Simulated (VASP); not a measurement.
# Si (P6/mmm) in VASP: notebook, part 2 of 2

VASP 6.6.1. Earlier steps stand in the parts before.

## 3. Single point, PBEsol

Input file INCAR:

```
SYSTEM = Si
PREC = Accurate
ENCUT = 520
EDIFF = 1E-6
ISMEAR = -1
SIGMA = 0.1
LREAL = .False.
LASPH = .True.
NELM = 80
ALGO = Normal
ISIF = 2
LWAVE = .False.
LCHARG = .False.
GGA = PS
NBANDS = 8
```

Input file KPOINTS:

```
Automatic mesh
0
Gamma
  19 19 18
  0 0 0
```

Input file POSCAR:

```
Si
1.0
    2.2088999903      0.0000000000      0.0000000000
   -1.1044499951      1.9129635060      0.0000000000
    0.0000000000      0.0000000000      2.1310171004
Si
1
Direct
    0.0000000000      0.0000000000      0.0000000000
```

Potentials or basis: VASP PAW PBE potentials, release 64 (Si).

Command:

```bash
> cat potpaw_PBE.64/Si/POTCAR > POTCAR
> mpirun -np 1 vasp_std > vasp.out
```

OUTCAR:

```text
SYSTEM = Si
   PREC = Accurate
   ENCUT = 520
   EDIFF = 1E-6
   ISMEAR = -1
   LREAL = .False.
   LASPH = .True.
   NELM = 80
   ISIF = 2
   GGA = PS

 ion  position               nearest neighbor table
   1  0.000  0.000  0.000-

  LATTYP: Found a hexagonal cell.
 ALAT       =     2.2088999903
 C/A-ratio  =     0.9647413236

  Lattice vectors:

 A1 = (   2.2088999903,   0.0000000000,   0.0000000000)
 A2 = (  -1.1044499951,   1.9129635060,   0.0000000000)
 A3 = (   0.0000000000,   0.0000000000,   2.1310171004)

Analysis of symmetry for initial positions (statically):
=====================================================================
 Subroutine PRICEL returns:
 Original cell was already a primitive cell.

 Routine SETGRP: Setting up the symmetry group for a
 hexagonal supercell.

 Subroutine GETGRP returns: Found 24 space group operations
 (whereof 24 operations were pure point group operations)
 out of a pool of 24 trial point group operations.

The static configuration has the point symmetry D_6h.

Analysis of symmetry for dynamics (positions and initial velocities):
=====================================================================
 Subroutine PRICEL returns:
 Original cell was already a primitive cell.

 Routine SETGRP: Setting up the symmetry group for a
 hexagonal supercell.

 Subroutine GETGRP returns: Found 24 space group operations
 (whereof 24 operations were pure point group operations)
 out of a pool of 24 trial point group operations.

The dynamic configuration has the point symmetry D_6h.

 Subroutine INISYM returns: Found 24 space group operations
 (whereof 24 operations are pure point group operations),
 and found     1 'primitive' translations

----------------------------------------------------------------------------------------

                                     Primitive cell

  volume of cell :       9.0047

  direct lattice vectors                    reciprocal lattice vectors
     2.208899990  0.000000000  0.000000000     0.452714023  0.261374563  0.000000000
    -1.104449995  1.912963506  0.000000000     0.000000000  0.522749126  0.000000000
     0.000000000  0.000000000  2.131017100     0.000000000  0.000000000  0.469259491

  length of vectors
     2.208899990  2.208899990  2.131017100     0.522749126  0.522749126  0.469259491

  position of ions in fractional coordinates (direct lattice)
     0.000000000  0.000000000  0.000000000

  ion indices of the primitive-cell ions
   primitive index   ion index
                 1           1

----------------------------------------------------------------------------------------

 KPOINTS: Automatic mesh

Automatic generation of k-mesh.
 Grid dimensions read from file:
 generate k-points for:   19   19   18

 Generating k-lattice:

  Cartesian coordinates                     Fractional coordinates (reciprocal lattice)
     0.023827054  0.013756556  0.000000000     0.052631579  0.000000000  0.000000000
     0.000000000  0.027513112  0.000000000     0.000000000  0.052631579  0.000000000
     0.000000000  0.000000000  0.026069972     0.000000000  0.000000000  0.055555556

  Length of vectors
     0.027513112  0.027513112  0.026069972

  Shift w.r.t. Gamma in fractional coordinates (k-lattice)
     0.000000000  0.000000000  0.000000000

 Subroutine IBZKPT returns following result:
 ===========================================

 Found    400 irreducible k-points:

 Following reciprocal coordinates:
            Coordinates               Weight
  0.000000  0.000000  0.000000      1.000000
  0.052632 -0.000000  0.000000      6.000000
  0.105263 -0.000000  0.000000      6.000000
  0.157895 -0.000000  0.000000      6.000000
  0.210526  0.000000  0.000000      6.000000
  0.263158  0.000000  0.000000      6.000000
[... 16 lines left out ...]
  0.263158  0.105263  0.000000     12.000000
  0.315789  0.105263  0.000000     12.000000
 [... further k-points ...]
   k-points           NKPTS =    400   k-points in BZ     NKDIM =    400   number of bands    NBANDS=      8
   number of dos      NEDOS =    301   number of ions     NIONS =      1
   total plane-waves  NPLWV =   4096
   dimension x,y,z NGX =    16 NGY =   16 NGZ =   16
   dimension x,y,z NGXF=    32 NGYF=   32 NGZF=   32
   ions per type =               1
   NGX,Y,Z   is equivalent  to a cutoff of  12.04, 12.04, 12.48 a.u.
   NGXF,Y,Z  is equivalent  to a cutoff of  24.08, 24.08, 24.96 a.u.
 SYSTEM =  Si
   PREC   = accura    normal or accurate (medium, high low for compatibility)
   ISTART =      0    job   : 0-new  1-cont  2-samecut
   ICHARG =      2    charge: 1-file 2-atom 10-const
   ISPIN  =      1    spin polarized calculation?
   LNONCOLLINEAR =      F non collinear calculations
   LSORBIT =      F    spin-orbit coupling
   LASPH  =      T    aspherical Exc in radial PAW
   ENCUT  =  520.0 eV  38.22 Ry    6.18 a.u.   4.11  4.11  3.96*2*pi/ulx,y,z
   NELM   =     80;   NELMIN=  2; NELMDL= -5     # of ELM steps
   EDIFF  = 0.1E-05   stopping-criterion for ELM
   LREAL  =      F    real-space projection
   EDIFFG = 0.1E-04   stopping-criterion for IOM
   NSW    =      0    number of steps for IOM
   IBRION =     -1    ionic relax: 0-MD 1-quasi-New 2-CG
   NFREE  =      0    steps in history (QN), initial steepest desc. (CG)
   ISIF   =      2    stress and relaxation
   ISYM   =      2    0-nonsym 1-usesym 2-fastsym
   POTIM  = 0.5000    time-step for ionic-motion
   TEBEG  =    0.0;   TEEND  =   0.0 temperature during run
   PSTRESS=    0.0 pullay stress
   NELECT =       4.0000    total number of electrons
   NUPDOWN=      -1.0000    fix difference up-down
   EMIN   =  10.00;   EMAX   =-10.00  energy-range for DOS
   EFERMI =   0.00;   METHOD = LEGACY
   ISMEAR =    -1;   SIGMA  =   0.10  broadening in eV -4-tet -1-fermi 0-gaus
   EFERMI_NEDOS =   21; number of points for ismear=-14 and -15
   IALGO  =     38    algorithm
   IMIX   =      4    mixing-type and parameters
     AMIX     =   0.40;   BMIX     =  1.00
     AMIX_MAG =   1.60;   BMIX_MAG =  1.00
  volume/ion in A,a.u.               =       9.00        60.77
  Fermi-wavevector in a.u.,A,eV,Ry     =   1.249122  2.360499 21.229257  1.560306
  Thomas-Fermi vector in A             =   2.383177
   LORBIT       =      0    0 simple, 1 ext, 2 COOP (PROOUT), +10 PAW based schemes
   GGA     = PS    functional components
   LHFCALC =     F    Hartree Fock is set to
   AEXX    =    0.0000 exact exchange contribution
   IVDW    =     0    specifies the selected vdW correction
   LEPSILON=     F    determine dielectric tensor
   LRPA    =     F    only Hartree local field effects (RPA)
 non-spin polarized calculation
  energy-cutoff  :      520.00
  volume of cell :        9.00
 maximum number of plane-waves:       255
   NGX =  9   NGY =  9   NGZ =  7

 number of electron       4.0000000 magnetization

 Free energy of the ion-electron system (eV)
  ---------------------------------------------------
  ext. energy  EPLUGINS =         0.00000000
  ---------------------------------------------------
  free energy    TOTEN  =        -3.64072445 eV

  energy without entropy =       -3.62995113  energy(sigma->0) =       -3.63533779

 E-fermi :  17.2192     XC(G=0): -13.2149

 val. band max:       17.2109909441   @ k =   0.3684   0.1053   0.3889
 cond. band min:      17.2493428997   @ k =   0.4211   0.0000   0.4444
 fundamental gap:      0.0383519556
 Fermi energy:        17.2192249323

 k-point     1 :       0.0000    0.0000    0.0000
  band No.  band energies     occupation
      1      -1.9445      2.00000
      2      24.7125      0.00000
      3      28.2668      0.00000
      4      32.1134      0.00000
      5      32.1134      0.00000
      6      34.9621      0.00000
      7      34.9621      0.00000
      8      38.7747      0.00000

 k-point     2 :       0.0526   -0.0000    0.0000
  band No.  band energies     occupation
      1      -1.8351      2.00000
      2      24.6476      0.00000
      3      28.3501      0.00000
      4      30.5209      0.00000
      5      31.4588      0.00000
      6      35.2738      0.00000
      7      35.7964      0.00000
      8      40.1225      0.00000
[... 221 lines left out ...]
 k-point    23 :       0.2632    0.1053    0.0000
  band No.  band energies     occupation
      1       2.2512      2.00000
      2      15.8092      2.00000
      3      21.2426      0.00000
      4      30.0697      0.00000
      5      31.5255      0.00000
      6      37.1278      0.00000
      7      43.1044      0.00000
      8      44.1945      0.00000

 k-point    24 :       0.3158    0.1053    0.0000
  band No.  band energies     occupation
      1       3.6158      2.00000
      2      13.3843      2.00000
      3      20.7552      0.00000
      4      30.1575      0.00000
      5      32.6014      0.00000
      6      37.8762      0.00000
      7      41.0888      0.00000
      8      45.6151      0.00000

 [... further k-points ...]
[... 5 lines left out ...]
  --------------------------------------------------------------------------------------
  -------------------------------------------------------------------------------------
  Total        9.0558337      9.0558337      9.0930440      0.0000000      0.0000000      0.0000000
  in kB     1611.2738016   1611.2738015   1617.8945120      0.0000000      0.0000000      0.0000000
  external PRESSURE =    1613.4807050 kB  Pullay stress =       0.0000000 kB

 VOLUME and BASIS-vectors are now :
 -----------------------------------------------------------------------------
  energy-cutoff  :      520.00
  volume of cell :        9.00
      direct lattice vectors                 reciprocal lattice vectors
     2.208899990  0.000000000  0.000000000     0.452714023  0.261374563  0.000000000
    -1.104449995  1.912963506  0.000000000     0.000000000  0.522749126  0.000000000
     0.000000000  0.000000000  2.131017100     0.000000000  0.000000000  0.469259491

 POSITION                                       TOTAL-FORCE (eV/Angst)
 -----------------------------------------------------------------------------------
      0.00000      0.00000      0.00000         0.000000      0.000000      0.000000
 -----------------------------------------------------------------------------------
    total drift:                               -0.000000      0.000000      0.000000

  FREE ENERGIE OF THE ION-ELECTRON SYSTEM (eV)
  ---------------------------------------------------
  free  energy   TOTEN  =        -3.6407244529 eV

  energy  without entropy=       -3.6299511289  energy(sigma->0) =       -3.63533779
```

It took 14 s on 1 thread of Intel Xeon 8259CL, shared host; peak memory 0.13 GiB.

Results:

```yaml
Free_energy: -3.6407 eV
Pressure: 161.3 GPa
Band_gap_on_the_k_mesh: zero (band 2 reaches 24.71 eV, above the bottom of band 3 at 12.58 eV)
```

Stress tensor (GPa, compression positive):
```
161.13   0.00   0.00
  0.00 161.13   0.00
  0.00   0.00 161.79
```

Levels at points of the mesh, in eV from the Fermi level:
| k point | band 1 | band 2 | band 3 | band 4 | band 5 |
| --- | --- | --- | --- | --- | --- |
| (0.00, 0.00, 0.00) | -19.16 | 7.49 | 11.05 | 14.89 | 14.89 |
| (0.00, 0.00, 0.50) | -11.74 | -11.14 | 18.69 | 18.69 | 21.34 |

Caveat: the PAW data sets were made with another functional, which shifts forces and pressure a little.

## 4. Relaxation of cell and atoms, PBEsol, target pressure 160 GPa, at which the enthalpy is minimised

This run uses another cell than the first one, of 8.35 Å³/atom, 0.926 times its volume.

Input file INCAR:

```
SYSTEM = Si
PREC = Accurate
ENCUT = 600
EDIFF = 1E-6
ISMEAR = -1
SIGMA = 0.1
LREAL = .FALSE.
LASPH = .TRUE.
NELM = 80
ALGO = Normal
ISIF = 3
LWAVE = .FALSE.
LCHARG = .FALSE.
GGA = PS
IBRION = 2
NSW = 60
EDIFFG = -0.005
PSTRESS = 1600.0
```

Input file KPOINTS:

```
Automatic mesh
0
G
  19 19 18
  0 0 0
```

Input file POSCAR:

```
Si
1.0
    2.1726278638      0.0000000000      0.0000000000
   -1.0863139319      1.8815509230      0.0000000000
    0.0000000000      0.0000000000      2.0422701919
Si
1
Direct
    0.0000000000      0.0000000000      0.0000000000
```

Command:

```bash
> cat potpaw_PBE.64/Si/POTCAR > POTCAR
> mpirun -np 1 vasp_std > vasp.out
```

Run time: 96 s. Hardware: 1 thread of Intel Xeon 8259CL, shared host; peak memory 0.14 GiB.

Results (log left out):

* Free energy: -3.6592 eV
* Relaxed volume: 9.02 Å³/atom
* Relaxed cell: a = 2.210 Å, b = 2.210 Å, c = 2.133 Å, α = 90.00°, β = 90.00°, γ = 120.00°
* Space group after relaxing (to 0.05 Å): P6/mmm (No. 191)
* Energy change on relaxing (the enthalpy is what falls): -806.1 meV/atom
* Ionic steps: 10
* Pressure after relaxing: 160.0 GPa
* Band gap on the k mesh: zero (band 2 reaches 24.67 eV, above the bottom of band 3 at 12.55 eV)

Stress tensor (GPa, compression positive):
```
160.04   0.00   0.00
  0.00 160.04   0.00
  0.00   0.00 159.94
```

Step by step:
| step | energy change (eV) | largest force (eV/Å) | pressure (GPa) | volume (Å³) |
| --- | --- | --- | --- | --- |
| 1 | 0.0000 | 0.0000 | 217.18 | 8.35 |
| 2 | -2.4528 | 0.0000 | 29.42 | 12.46 |
| 3 | -0.9589 | 0.0000 | 149.19 | 9.18 |
| 4 | -0.8356 | 0.0000 | 158.02 | 9.05 |
| 5 | -0.8212 | 0.0000 | 159.08 | 9.04 |
| 6 | -0.7520 | 0.0000 | 163.44 | 8.97 |
| 7 | -0.7987 | 0.0000 | 160.55 | 9.02 |
| 8 | -0.7982 | 0.0000 | 160.58 | 9.02 |
| 9 | -0.8281 | 0.0000 | 158.43 | 9.05 |
| 10 | -0.8061 | 0.0000 | 160.01 | 9.02 |

Final structure:
```
CELL_PARAMETERS angstrom
2.20999 0.00000 0.00000
-1.10500 1.91391 0.00000
0.00000 0.00000 2.13327
ATOMIC_POSITIONS crystal
Si 0.00000 0.00000 0.00000
```

Levels at points of the mesh, in eV from the Fermi level:
```tsv
k point	band 1	band 2	band 3	band 4	band 5	band 6
(0.00, 0.00, 0.00)	-19.14	7.48	11.00	14.89	14.89	17.72
(0.00, 0.00, 0.50)	-11.74	-11.13	18.67	18.67	21.33	21.33
```

Caveat: the cell is relaxed towards a set pressure, so the enthalpy falls and the energy may rise; the PAW data sets were made with another functional, which shifts forces and pressure a little.

## 5. Relaxation of cell and atoms, PBEsol, target pressure 160 GPa, at which the enthalpy is minimised

Input file INCAR:

```
ALGO = Normal
EDIFF = 1E-6
EDIFFG = -0.005
ENCUT = 600
GGA = PS
IBRION = 2
ISIF = 3
ISMEAR = -1
LASPH = True
LCHARG = False
LREAL = False
LWAVE = False
NELM = 100
NSW = 32
PREC = Accurate
PSTRESS = 1600.0
SIGMA = 0.1
```

Input file KPOINTS:

```
k-points
0
Gamma
  19 19 18
```

Input file POSCAR:

```
Si
1.0
    2.2093035585      0.0000000000      0.0000000000
   -1.1046517792      1.9133130063      0.0000000000
    0.0000000000      0.0000000000      2.1317943256
Si
1
Direct
    0.0000000000      0.0000000000      0.0000000000
```

Command:

```bash
> cat potpaw_PBE.64/Si/POTCAR > POTCAR
> mpirun -np 1 vasp_std > vasp.out
```

Wall time 36 s (1 thread of Intel Xeon 8259CL, shared host); peak memory 0.14 GiB.

It converged, with:

```yaml
Free_energy: -3.6595 eV
Relaxed_volume: 9.02 Å³/atom
Relaxed_cell: a = 2.210 Å, b = 2.210 Å, c = 2.133 Å, α = 90.00°, β = 90.00°, γ = 120.00°
Space_group_after_relaxing_to_0.05_Å: P6/mmm (No. 191)
Energy_change_on_relaxing_the_enthalpy_is_what_falls: -12.1 meV/atom
Ionic_steps: 3
Pressure_after_relaxing: 160.0 GPa
Band_gap_on_the_k_mesh: zero (band 2 reaches 24.67 eV, above the bottom of band 3 at 12.55 eV)
```

Stress tensor (GPa, compression positive):
```
159.95   0.00   0.00
  0.00 159.95   0.00
  0.00   0.00 160.08
```

The path:
| step | energy change (eV) | largest force (eV/Å) | pressure (GPa) | volume (Å³) |
| --- | --- | --- | --- | --- |
| 1 | 0.0000 | 0.0000 | 160.87 | 9.01 |
| 2 | -0.0633 | 0.0000 | 156.32 | 9.08 |
| 3 | -0.0121 | 0.0000 | 159.99 | 9.02 |

Final structure:
```
Si
1.0
     2.21013    0.00000    0.00000
    -1.10507    1.91403    0.00000
     0.00000    0.00000    2.13305
Si
1
Cartesian
  -1.1051 1.9140 0.0000
```

Levels at points of the mesh, in eV from the Fermi level:
```tsv
k point	band 1	band 2	band 3	band 4	band 5
(0.00, 0.00, 0.00)	-19.14	7.49	11.01	14.89	14.89
(0.00, 0.00, 0.50)	-11.73	-11.13	18.67	18.67	21.33
```

Caveat: the cell is relaxed towards a set pressure, so the enthalpy falls and the energy may rise; the PAW data sets were made with another functional, which shifts forces and pressure a little.

## 6. Overview

| task | cell | cutoff (eV) | gap on the mesh (eV) | pressure (GPa) |
| --- | --- | --- | --- | --- |
| single point | a = 2.209, b = 2.209, c = 2.132 Å, angles 90.0, 90.0, 120.0°, 1 atom | 520 | none | 160.9 |
| single point | a = 2.209, b = 2.209, c = 2.131 Å, angles 90.0, 90.0, 120.0°, 1 atom | 520 | none | 161.3 |
| relaxation of cell and atoms | relaxed to 160 GPa from a = 2.173, b = 2.173, c = 2.042 Å, angles 90.0, 90.0, 120.0°, 1 atom | 600 | none | 160.0 |
| relaxation of cell and atoms | relaxed to 160 GPa from a = 2.209, b = 2.209, c = 2.132 Å, angles 90.0, 90.0, 120.0°, 1 atom | 600 | none | 160.0 |

Alike in all rows: level PBEsol; potentials or basis VASP PAW PBE potentials, release 64 (Si); no spin polarisation; k mesh 19 × 19 × 18; smearing fermi-dirac 0.1 eV.

Caveats: the PAW data sets were made with another functional, which shifts forces and pressure a little; the cell is relaxed towards a set pressure, so the enthalpy falls and the energy may rise (some runs).

Total energies depend on the potentials used, so only differences within one code and one set of settings carry meaning.
